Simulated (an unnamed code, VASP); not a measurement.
## Cross-check of Ta (110) between VASP and the unnamed code

Wanted: the spread between two codes on one cell, functional and k mesh. The cell is taken from a series of runs on this material, whose earlier steps may have relaxed, scaled, displaced or heated it; both programs get it as it stands.

Program: the unnamed code. Level of theory: plane waves, with VASP 6.6.1 beside it; r2SCAN. Results are calculated unless marked as measured.

### 1. The starting structure

The cell holds 6 atoms: 6 Ta. Its edges and angles: a = 2.867 Å, b = 2.867 Å, c = 29.703 Å, α = 90.0°, β = 90.0°, γ = 70.5°. Vacuum lies along c.

Structure file:

```cif
data_structure
_symmetry_space_group_name_H-M 'P 1'
_symmetry_Int_Tables_number 1
_cell_length_a 2.8665
_cell_length_b 2.8665
_cell_length_c 29.7026
_cell_angle_alpha 90.000
_cell_angle_beta 90.000
_cell_angle_gamma 70.529
_cell_volume 230.11
loop_
_atom_site_label
_atom_site_type_symbol
_atom_site_fract_x
_atom_site_fract_y
_atom_site_fract_z
_atom_site_occupancy
Ta1 Ta 0.00000 0.00000 0.30300 1
Ta2 Ta 0.50000 0.50000 0.38180 1
Ta3 Ta 0.00000 0.00000 0.46060 1
Ta4 Ta 0.50000 0.50000 0.53940 1
Ta5 Ta 0.00000 0.00000 0.61820 1
Ta6 Ta 0.50000 0.50000 0.69700 1
```

### 2. VASP: single point, r2SCAN

A single point takes one fixed geometry, so differences don't come from the geometry; what else differs is listed under the comparison.

Lines of VASP's logs that name or quote its potential files are left out.

Input file INCAR:

```
SYSTEM = Ta
PREC = Accurate
ENCUT = 440
EDIFF = 1E-06
NELM = 120
ISMEAR = -1
SIGMA = 0.1
LREAL = .FALSE.
ALGO = Normal
METAGGA = R2SCAN
LASPH = .TRUE.
NBANDS = 40
LORBIT = 11
LWAVE = .FALSE.
LCHARG = .FALSE.
ISIF = 2
LDIPOL = .TRUE.
IDIPOL = 3
DIPOL = 0.5 0.5 0.5
LVHAR = .TRUE.
GGA_COMPAT = .FALSE.
NELMDL = -8
LMIXTAU = .TRUE.
KPAR = 2
```

Input file POSCAR:

```
Ta
1.0
    2.3405234457     -1.6550000000      0.0000000000
    2.3405234457      1.6550000000      0.0000000000
    0.0000000000      0.0000000000     29.7026172286
Ta
6
Direct
    0.0000000000      1.0000000000      0.3030036017
    0.5000000000      0.5000000000      0.3818021610
    0.0000000000      1.0000000000      0.4606007203
    0.5000000000      0.5000000000      0.5393992797
    0.0000000000      1.0000000000      0.6181978390
    0.5000000000      0.5000000000      0.6969963983
```

Input file KPOINTS:

```
Automatic mesh
0
Gamma
18 18 1
0 0 0
```

Potentials, in the order of the species: Ta_pv (PBE family, release 64).

Command:

```sh
> mpirun -np 2 vasp_std
```

Numbers of over 12 decimals in the logs are rounded to 6 here.

Log:

```text
[banner, memory and clock lines left out]
running    2 mpi-ranks, on    1 nodes
 distrk:  each k-point on    1 cores,    2 groups
 distr:  one band on    1 cores,    1 groups

 POSCAR found type information on POSCAR Ta
 POSCAR found :  1 types and       6 ions
|                                                                             |
|               ----> ADVICE to this user running VASP <----                  |
|                                                                             |
|     You enforced a specific xc type in the INCAR file but a different       |
|     [... a line on the potential file left out ...]
|     I HOPE YOU KNOW WHAT YOU ARE DOING!                                     |
|                                                                             |

 LDA part: xc-table for (None), standard interpolation
 POSCAR, INCAR and KPOINTS ok, starting setup
 FFT: planning ... GRIDC
 FFT: planning ... GRID_SOFT
 FFT: planning ... GRID
 WAVECAR not read
 entering main loop
       N       E                     dE             d eps       ncg     rms          rms(c)
DAV:   1     0.306866870858E+03    0.30687E+03   -0.36376E+04  9448   0.136E+03
DAV:   2    -0.287028905649E+03   -0.59390E+03   -0.58046E+03  8360   0.398E+02
DAV:   3    -0.310865915422E+03   -0.23837E+02   -0.22819E+02  9592   0.692E+01
DAV:   4    -0.311780662489E+03   -0.91475E+00   -0.88821E+00  9704   0.121E+01
DAV:   5    -0.311815641163E+03   -0.34979E-01   -0.34771E-01 10016   0.203E+00
DAV:   6    -0.311817041078E+03   -0.13999E-02   -0.13976E-02  9816   0.358E-01
DAV:   7    -0.311817121617E+03   -0.80539E-04   -0.80505E-04 10144   0.691E-02
DAV:   8    -0.311817126695E+03   -0.50781E-05   -0.50752E-05  8160   0.135E-02    0.337E+01
DAV:   9    -0.338163549364E+03   -0.26346E+02   -0.23374E+02 10720   0.725E+01    0.257E+01
DAV:  10    -0.318650077362E+03    0.19513E+02   -0.68979E+02 11312   0.522E+01    0.242E+01
DAV:  11    -0.302623160802E+03    0.16027E+02   -0.97973E+01  9296   0.303E+01    0.111E+01
DAV:  12    -0.295461318388E+03    0.71618E+01   -0.24308E+01  9880   0.147E+01    0.488E+00
DAV:  13    -0.295042713604E+03    0.41860E+00   -0.27986E+00  9440   0.727E+00    0.410E+00
DAV:  14    -0.294669188263E+03    0.37353E+00   -0.31510E-01  9632   0.384E+00    0.377E+00
[...]
DAV:  96    -0.289079399182E+03   -0.65498E-05   -0.17001E-06  6600   0.582E-03    0.129E-02
DAV:  97    -0.289079344735E+03    0.54447E-04   -0.25675E-06  5904   0.859E-03    0.129E-02
DAV:  98    -0.289079341361E+03    0.33735E-05   -0.63121E-08  4912   0.143E-03    0.129E-02
DAV:  99    -0.289079189611E+03    0.15175E-03   -0.31033E-06  5816   0.108E-02    0.132E-02
DAV: 100    -0.289079185691E+03    0.39193E-05   -0.11945E-07  5560   0.198E-03    0.132E-02
DAV: 101    -0.289079171000E+03    0.14691E-04   -0.19854E-06  5680   0.719E-03    0.133E-02
DAV: 102    -0.289079019758E+03    0.15124E-03   -0.52586E-06  5872   0.109E-02    0.134E-02
DAV: 103    -0.289079019952E+03   -0.19396E-06   -0.53652E-08  5032   0.953E-04
   1 F= -.28907902E+03 E0= -.28894984E+03  d E =-.258363E+00
```

OUTCAR, selected parts (step 2):

```text
ion  position               nearest neighbor table
   1  0.000  0.000  0.303-   2 2.87   2 2.87   2 3.31   2 3.31
   2  0.500  0.500  0.382-   3 2.87   3 2.87   1 2.87   1 2.87   3 3.31   3 3.31   1 3.31   1 3.31

  LATTYP: Found a base centered orthorhombic cell.
 ALAT       =     3.3100000000
 B/A-ratio  =     1.4142135624
 C/A-ratio  =     8.9736003712

 Subroutine GETGRP returns: Found  8 space group operations
 (whereof  4 operations were pure point group operations)

The static configuration has the point symmetry C_2v.
 The point group associated with its full space group is D_2h.

 Found     91 irreducible k-points:

   k-points           NKPTS =     91   k-points in BZ     NKDIM =     91   number of bands    NBANDS=     40

   dimension x,y,z NGX =    20 NGY =   20 NGZ =  210
   dimension x,y,z NGXF=    40 NGYF=   40 NGZF=  420

   ENCUT  =  440.0 eV  32.34 Ry    5.69 a.u.   4.90  4.90 50.80*2*pi/ulx,y,z

   NELECT =      66.0000    total number of electrons

 k-points in reciprocal lattice and weights: Automatic mesh
   0.00000000  0.00000000  0.00000000       0.003
   0.05555556  0.00000000  0.00000000       0.012
   0.11111111  0.00000000  0.00000000       0.012
   0.16666667  0.00000000  0.00000000       0.012
   0.22222222  0.00000000  0.00000000       0.012
   0.27777778  0.00000000  0.00000000       0.012
   0.33333333  0.00000000  0.00000000       0.012
   0.38888889  0.00000000  0.00000000       0.012
   0.44444444  0.00000000  0.00000000       0.012
[...]
-0.44444444  0.44444444  0.00000000       0.006
   0.50000000  0.50000000  0.00000000       0.003

 dipolmoment           0.000000      0.000000      0.000000 electrons x Angstroem

 average (electrostatic) potential at core
       1 -47.9582       2 -47.5080       3 -47.4215       4 -47.4215       5 -47.5080
       6 -47.9582

 E-fermi :   0.0699

 k-point     1 :       0.0000    0.0000    0.0000
  band No.  band energies     occupation
    ...
     27      -0.8366      1.99977
     28      -0.3490      1.97013
     29      -0.3166      1.95892
     30      -0.2328      1.90749
     31       0.1316      0.70077
     32       0.2327      0.32808
     33       0.4554      0.04147
     34       0.5916      0.01078
     35       0.7138      0.00319
     36       0.8082      0.00124
    ...

 k-point     2 :       0.0556    0.0000    0.0000
  band No.  band energies     occupation
    ...
     27      -0.8288      1.99975
     28      -0.3850      1.97907
     29      -0.3193      1.96000
     30      -0.2495      1.92121
     31       0.0410      1.14339
     32       0.2303      0.33468
     33       0.3921      0.07666
     34       0.4919      0.02896
     35       0.6880      0.00413
     36       0.8346      0.00095
    ...

 k-point     3 :       0.1111    0.0000    0.0000
  band No.  band energies     occupation
    ...
     28      -0.5027      1.99350
     29      -0.4038      1.98262
     30      -0.2750      1.93839
     31      -0.1599      1.81734
     32       0.1295      0.71034
     33       0.1984      0.43334
     34       0.3670      0.09750
     35       0.5228      0.02134
     36       0.6721      0.00484
     37       1.0334      0.00013
    ...

  Total       -4.8935930     -4.6320478     -2.8012433      0.0000000      0.0000000      0.0000000
  in kB      -34.0723996    -32.2513508    -19.5040903      0.0000000      0.0000000      0.0000000
  external PRESSURE =     -28.6092802 kB  Pullay stress =       0.0000000 kB

  energy-cutoff  :      440.00
  volume of cell :      230.11
      direct lattice vectors                 reciprocal lattice vectors
     2.340523446 -1.655000000  0.000000000     0.213627426 -0.302114804  0.000000000
     2.340523446  1.655000000  0.000000000     0.213627426  0.302114804  0.000000000
     0.000000000  0.000000000 29.702617229     0.000000000  0.000000000  0.033667067

 POSITION                                       TOTAL-FORCE (eV/Angst)
 -----------------------------------------------------------------------------------
      0.00000      0.00000      9.00000         0.000000      0.000000      0.516280
      2.34052      0.00000     11.34052        -0.000000      0.000000     -0.438455
      0.00000      0.00000     13.68105        -0.000000      0.000000     -0.092159
      2.34052      0.00000     16.02157        -0.000000      0.000000      0.092159
      0.00000      0.00000     18.36209        -0.000000      0.000000      0.438455
      2.34052      0.00000     20.70262        -0.000000      0.000000     -0.516280
 -----------------------------------------------------------------------------------
    total drift:                                0.000000      0.000000      0.000000

  FREE ENERGIE OF THE ION-ELECTRON SYSTEM (eV)
  ---------------------------------------------------
  free  energy   TOTEN  =      -289.0790199516 eV

  energy  without entropy=     -288.8206565308  energy(sigma->0) =     -288.94983824

 vacuum level on the upper side and lower side of the slab         4.980         4.980

 total charge
# of ion       s       p       d       tot
------------------------------------------
    1        0.384   6.099   2.353   8.836
    2        0.380   6.184   2.357   8.920
    3        0.380   6.185   2.364   8.929
    4        0.380   6.185   2.364   8.929
    5        0.380   6.184   2.357   8.920
    6        0.384   6.099   2.353   8.836
--------------------------------------------------
tot          2.287  36.935  14.149  53.371

[... 3 further parts left out ...]
```

The PAW data sets were made with PBE, which is usual practice but a small mismatch for other functionals.

### 3. The unnamed code: single point, r2SCAN

The unnamed code runs on its default PAW (the set named soft_2) files.

The same cell, functional, mesh and smearing now go to the unnamed code, which takes its cutoff from its data sets.

Input file input.yaml:

```yaml
crystal:
  lattice:
    - [2.3405234457, -1.655, 0.0]
    - [2.3405234457, 1.655, 0.0]
    - [0.0, 0.0, 29.7026172286]
  atoms:
    - { symbol: Ta, position: [0.0, 0.0, 0.3030036017] }
    - { symbol: Ta, position: [0.5, 0.5, 0.381802161] }
    - { symbol: Ta, position: [0.0, 0.0, 0.4606007203] }
    - { symbol: Ta, position: [0.5, 0.5, 0.5393992797] }
    - { symbol: Ta, position: [0.0, 0.0, 0.618197839] }
    - { symbol: Ta, position: [0.5, 0.5, 0.6969963983] }
kpoints:
  mp_grid: { grid: [18, 18, 1] }
hamiltonian:
  xc: r2scan
scf:
  occupations: { method: fermi_dirac, width: 0.1 }
  convergence: { dr2_threshold: 1.0e-10 }
efield:
  axis: 3
  dipole_correction: true
  ramp_position: 0.97
  ramp_width: 0.06
  amplitude: 0
output:
  forces: true
  write_potential: true
  write_density: true
  volumetric_format: npy
```

Command:

```sh
> dft run input.yaml --threads 4 --pin off --max-ram 6144MiB --backend cpu --events-out ev --progress --plain --runs-dir out
```

Log:

```text
Engine: dft, aarch64-unknown-linux-gnu
Pseudopotentials: kind: paw
Pseudopotential: Ta, paw, valence charge 13, recommended cutoff 500 eV (meta_gga), Ta.paw
Functional definition: r2SCAN
  parameter k0 = 0.174
  parameter k1 = 0.065
  parameter a1 = 4.9479
  exchange = r2scan_x(k0 = k0, k1 = k1, a1 = a1)
  correlation = r2scan_c
Crystal: 6 atoms, lattice volume = 230.110 Å³
Basis set: ecut = 500 eV, 5803 PW (Γ), exchange–correlation on 96×96×900 points (64 copies of the dense FFT grid, shifted against one another)
Bands: 47, of which v1, the nominal top of the filled ones, is band 39 counted from 1 (38 counted from 0)
Symmetry: 4 space group operations
k-points: 91 of 324
Non-local potential: Ta, projectors of the file, l = 0: 3, l = 1: 2, l = 2: 2, l = 3: 1
PAW form: soft (Blöchl's): semilocal exchange-correlation on the pseudo side does not see the compensation charge
PAW frozen core: Ta, regenerated for the run's functional (the file was generated under x = pbe(κ = 0.804, μ = 0.219515), c = pbe(β = 0.066725))
PAW one-centre angular grid: Ta, 590 points (default); XC on 160 Gauss nodes
Initial density: superposition of atomic densities (neutral atoms: chi_scale 0, normalization atom), corrected by the library's trained network
Initial wavefunctions: pseudopotential atomic-orbital guess
Functional: x = r2scan, c = r2scan; τ floored in thin density (d = 2e-4 eV/Å³)
SCF iter   1: F=—  HF=-59663.565844 eV  |F-HF|=—  |Δ(HF+E_count)|=         —  Δρ=1.14e-2  dr2=1.22e1  dr2_τ=1.31e-1  ethr=1.77e-3  p=0.000 e·Å  D=1.05e-13 V/Å  ΔV_dip=-0.00 eV  dr2_dipole=1.43e-6  V_vac-E_F(+/−)=5.27/5.27 eV  ⟨swp⟩=8.8  Hψ=20468  notcnv=0  defer=1
efield: sawtooth ramp at fractional position 0.9700 (set: `efield.ramp_position`, or a place that a band, a saddle search or an elastic batch's reference lends), width 0.0600; the density the first Hamiltonian is built on has a dipole p = 0.000 e·Å; the dipole correction subtracts the counter field D = 1.05e-13 V/Å, which shifts the + side's vacuum level by -0.00 eV against the − side's; the planar-averaged density in the ramp window peaks in size at 1.2e-5 e/Å³
preconditioner: auto → LDOS  [metal: Δε(μ)=0.014 eV  Ē_g=4.101 eV  σ=0.100 eV  W_gap=0.04  n_scr=20 (ndim 8)  ℏωp=13.4 eV  f_vac=0.467  D(μ)=7.38/eV (n_scr^D=42)  β→1.0]
SCF iter   2: F=—  HF=-59663.453862 eV  |F-HF|=—  |Δ(HF+E_count)|=   1.12e-1  Δρ=2.41e-3  dr2=1.41e-1  dr2_τ=3.01e-2  ethr=1.77e-3  p=-0.000 e·Å  D=-4.22e-5 V/Å  ΔV_dip=0.00 eV  dr2_dipole=5.33e-6  V_vac-E_F(+/−)=4.81/4.81 eV  ⟨swp⟩=3.7  Hψ=6233  notcnv=0  defer=8
SCF iter   3: F=—  HF=-59663.475023 eV  |F-HF|=—  |Δ(HF+E_count)|=   2.12e-2  Δρ=7.15e-4  dr2=2.08e-2  dr2_τ=8.96e-5  ethr=1.81e-4  p=-0.000 e·Å  D=-9.01e-6 V/Å  ΔV_dip=0.00 eV  dr2_dipole=8.32e-9  V_vac-E_F(+/−)=4.89/4.89 eV  ⟨swp⟩=2.0  Hψ=5312  notcnv=0  defer=8
SCF iter   4: F=—  HF=-59663.474929 eV  |F-HF|=—  |Δ(HF+E_count)|=   9.41e-5  Δρ=2.17e-4  dr2=5.84e-4  dr2_τ=8.87e-6  ethr=2.67e-5  p=-0.000 e·Å  D=-6.73e-6 V/Å  ΔV_dip=0.00 eV  dr2_dipole=1.20e-8  V_vac-E_F(+/−)=4.88/4.88 eV  ⟨swp⟩=1.8  Hψ=4799  notcnv=0  defer=8
SCF iter   5: F=—  HF=-59663.474947 eV  |F-HF|=—  |Δ(HF+E_count)|=   1.83e-5  Δρ=5.36e-5  dr2=2.25e-5  dr2_τ=8.15e-7  ethr=7.49e-7  p=-0.000 e·Å  D=-2.02e-6 V/Å  ΔV_dip=0.00 eV  dr2_dipole=1.93e-11  V_vac-E_F(+/−)=4.88/4.88 eV  ⟨swp⟩=2.2  Hψ=5792  notcnv=0  defer=8
SCF iter   6: F=—  HF=-59663.474943 eV  |F-HF|=—  |Δ(HF+E_count)|=   3.49e-6  Δρ=1.90e-5  dr2=3.40e-6  dr2_τ=9.42e-8  ethr=2.89e-8  p=-0.000 e·Å  D=-1.23e-6 V/Å  ΔV_dip=0.00 eV  dr2_dipole=2.10e-12  V_vac-E_F(+/−)=4.88/4.88 eV  ⟨swp⟩=2.9  Hψ=8731  notcnv=0  defer=8
SCF iter   7: F=—  HF=-59663.474686 eV  |F-HF|=—  |Δ(HF+E_count)|=   2.57e-4  Δρ=5.65e-6  dr2=1.57e-7  dr2_τ=5.62e-9  ethr=4.36e-9  p=-0.000 e·Å  D=-5.49e-7 V/Å  ΔV_dip=0.00 eV  dr2_dipole=2.00e-11  V_vac-E_F(+/−)=4.88/4.88 eV  ⟨swp⟩=2.1  Hψ=6147  notcnv=0  defer=8
SCF iter   8: F=—  HF=-59663.474686 eV  |F-HF|=—  |Δ(HF+E_count)|=   6.82e-8  Δρ=2.29e-6  dr2=3.46e-8  dr2_τ=1.42e-9  ethr=2.01e-10  p=-0.000 e·Å  D=-2.52e-7 V/Å  ΔV_dip=0.00 eV  dr2_dipole=4.33e-13  V_vac-E_F(+/−)=4.88/4.88 eV  ⟨swp⟩=3.0  Hψ=8767  notcnv=0  defer=8
SCF iter   9: F=—  HF=-59663.474686 eV  |F-HF|=—  |Δ(HF+E_count)|=   5.05e-9  Δρ=7.58e-7  dr2=4.34e-9  dr2_τ=9.92e-11  ethr=4.43e-11  p=-0.000 e·Å  D=-1.13e-7 V/Å  ΔV_dip=0.00 eV  dr2_dipole=1.92e-14  V_vac-E_F(+/−)=4.88/4.88 eV  ⟨swp⟩=2.2  Hψ=6680  notcnv=0  defer=8
SCF iter  10: F=—  HF=-59663.474686 eV  |F-HF|=—  |Δ(HF+E_count)|=   1.19e-9  Δρ=1.89e-7  dr2=1.61e-10  dr2_τ=1.15e-11  ethr=5.56e-12  p=-0.000 e·Å  D=-3.53e-8 V/Å  ΔV_dip=0.00 eV  dr2_dipole=3.73e-15  V_vac-E_F(+/−)=4.88/4.88 eV  ⟨swp⟩=2.6  Hψ=7152  notcnv=0  defer=8
SCF iter  11: F=-59663.474686 eV  HF=-59663.474686 eV  |F-HF|=8.73e-11  |Δ(HF+E_count)|=  8.00e-11  Δρ=6.97e-8  dr2=1.95e-11  dr2_τ=2.23e-12  ethr=1.00e-12  p=-0.000 e·Å  D=-9.85e-9 V/Å  ΔV_dip=0.00 eV  dr2_dipole=6.06e-15  V_vac-E_F(+/−)=4.88/4.88 eV  ⟨swp⟩=13.5  Hψ=27600  notcnv=0
SCF 1 converged in 11 iterations: F = -59663.474686 eV  dr2 = 1.95e-11
  greatest PAW one-centre occupation: 0.998 electrons in one spin orbital (limit 2), on the Ta atom at site 0 (counted from 0), in its partial waves of l = 0
WARN: The output density's exchange-correlation potential varies sharply where the density is thin. Do not read a vacuum level from v_tot or v_xc, or from such a field of the output density. On a cell that repeats whose density bears no net charge and no dipole along the vacuum's axis use v_es (v_loc + v_h of the components); under efield.dipole_correction with no amplitude use v_es + v_field, which holds any externa [...]
SCF converged after 11 iterations
Free energy (F): -59663.474686 eV
Harris-Foulkes:  -59663.474686 eV  (|F-HF|=8.73e-11)
Internal energy: -59663.216033 eV  (E = F + TS)
E sigma→0 (E₀):  -59663.345359 eV
Entropy (-TS):   -0.258653 eV (-43.109 meV/atom)
Fermi energy:    6.266519 eV
Dipole field:    D = 0.000000 V/Å  (p = 0.000000 e·Å, saw-weighted, corrected)
Work function:   Φ+ = 4.8806 eV   Φ− = 4.8806 eV
Levels:          The Fermi level and band energies are counted from a zero that moves with the ramp; work functions are not
--- Per-component energies (eV) ---
  E_band       = -1659.367011
  E_kinetic    = 2193.187629
  E_local      = -102575.051139  (includes V_loc(G=0)·N_el)
  E_nonlocal   = 89.539851
  E_hartree    = 50306.373444
  E_xc         = -1221.600764
  E_vxc        = -1325.938309  (∫ρ·V_xc dr)
  E_paw        = -50536.819572  (= ΣΔE_a)
  E_vpaw       = -721.216537  (= ΣTr[D̂ρ^β])
  E_aug_tail   = 0.000486  (compensation charges beyond the density's cutoff)
  E_vtau       = 67.363117  (kinetic-family band-sum trace: ∫τ·v_τ [+ j·A + Jᵃ·Aᵃ] dr)
  E_efield     = 0.000000  (sawtooth field / dipole correction)
  E_vefield    = 0.000000  (∫n·V_field dr)
  E_ewald      = 42085.691713
  E_core_change = -4.537682  (= ΣΔE_core)
  E_smearing   = -0.258653  (= −TS)
  E_closure    = 0.000000  (closes the sum)
  Σ components = -59663.474686   (vs F -59663.474686, Δ=0.00e0)
--- Forces (eV/Å), atoms counted from 1 ---
  atom   1  Ta    -0.00000000    -0.00000000     0.54640257
  atom   2  Ta     0.00000000    -0.00000000    -0.43121604
  atom   3  Ta     0.00000000     0.00000000    -0.09108638
  atom   4  Ta    -0.00000000     0.00000000     0.09108638
  atom   5  Ta    -0.00000000     0.00000000     0.43121607
  atom   6  Ta     0.00000000     0.00000000    -0.54640266
  max |Σ_I F_I| component: 5.57e-8 eV/Å
--- Band table (eV; the first three rows and the last of 91) ---
  k-point 0: bands = [... 35 lower, 5.9776, 6.3272, 6.4288, 6.6574, 6.7913, 6.9103, 7.0053, 7.3076, ... 4 higher]
  k-point 1: bands = [... 35 lower, 5.9587, 6.2366, 6.4265, 6.5961, 6.6897, 6.8848, 7.0317, 7.2377, ... 4 higher]
  k-point 2: bands = [... 35 lower, 5.9244, 6.0368, 6.3285, 6.3995, 6.5641, 6.7199, 6.8714, 7.2305, ... 4 higher]
  k-point 90: bands = [... 35 lower, 5.6223, 6.4349, 6.8000, 8.1621, 8.2032, 8.3734, 8.5179, 8.5644, ... 4 higher]
```

The job ended after 59 s (4 threads of Arm Neoverse V2, shared host; peak memory 1.5 GiB).

Reading the cycles: dr2 is the Hartree energy of the density residual (eV), the measure of convergence; HF is the Harris–Foulkes estimate of the energy, which meets the free energy F at convergence.

### 4. Comparison

Known differences besides the potentials themselves: VASP keeps PBE cores, the unnamed code makes them for the functional; the data sets hold 78 valence electrons in the unnamed code (on its default PAW (the set named soft_2) files) and 66 in VASP; the cutoff is 500 eV in the unnamed code and 440 eV in VASP. Total energies have different zeros and are not compared.

Compared:

```csv
quantity,unnamed code,VASP,difference
"work function, lower of the two faces (eV)",4.88,4.91,-0.03
"work function, higher of the two faces (eV)",4.88,4.91,-0.03
```

Forces (eV/Å; atoms numbered as in POSCAR):

```csv
atom,"unnamed code x, y, z","VASP x, y, z"
Ta1,"0.000, 0.000, 0.546","0.000, 0.000, 0.516"
Ta2,"0.000, 0.000, -0.431","0.000, 0.000, -0.438"
Ta3,"0.000, 0.000, -0.091","0.000, 0.000, -0.092"
Ta4,"0.000, 0.000, 0.091","0.000, 0.000, 0.092"
Ta5,"0.000, 0.000, 0.431","0.000, 0.000, 0.438"
Ta6,"0.000, 0.000, -0.546","0.000, 0.000, -0.516"
```

The forces differ by 10 meV/Å r.m.s., which is 4.5 % of the r.m.s. force of 0.228 eV/Å (both taken over all components). Where the cell holds vacuum, a pressure given here is an average over it and none of the material.

### 5. What came out

| Property | Result |
| --- | --- |
| r.m.s. force difference (single point, r2SCAN) | 4.5 % of the r.m.s. force |

The r.m.s. force difference is 4.5 % of the r.m.s. force (single point, r2SCAN), beyond the 3 % picked in this series as the mark of a large difference. The data sets hold unlike numbers of valence electrons (78 in the unnamed code and 66 in VASP), so part of the differences may come from the potentials. How closely two codes agree says nothing of how well the functional describes the real material.

[Lines on the potential files, build, host, timing and source positions are cut from VASP's logs without a mark.]

[Logs are printed without paths, hosts, clocks, repeated set-up lines and the standing remarks that a program may print on its own settings, such as how far it seeks lower states.]

[Hosts, paths, dates, database ids (printed as entryN), source tags and the programs' standing remarks are cut or masked in the printed files.]

[VASP runs that did not converge can be left out without a line of their own.]
